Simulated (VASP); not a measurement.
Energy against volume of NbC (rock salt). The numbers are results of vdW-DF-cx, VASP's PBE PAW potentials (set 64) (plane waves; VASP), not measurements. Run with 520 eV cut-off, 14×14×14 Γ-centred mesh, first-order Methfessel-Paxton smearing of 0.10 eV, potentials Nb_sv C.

| V (Å³/atom) | E (eV/atom) |
|---|---|
| 10.756 | -8.64834 |
| 11.089 | -8.65900 |
| 11.422 | -8.64997 |
| 11.754 | -8.62411 |

Question: Fit these four points and predict the energy of the run at 10.424 Å³/atom.

Answer: A cubic in V^(−2/3), the third-order Birch-Murnaghan form, passes through the four points with V0 = 11.09 Å³/atom and B0 = 314 GPa, and gives -8.6148 eV/atom there. The run gave -8.6147 eV/atom, +0.2 meV/atom from the fit; all five points give B0 = 315 GPa.

The compound is NbC in the rock salt structure. It was relaxed first.
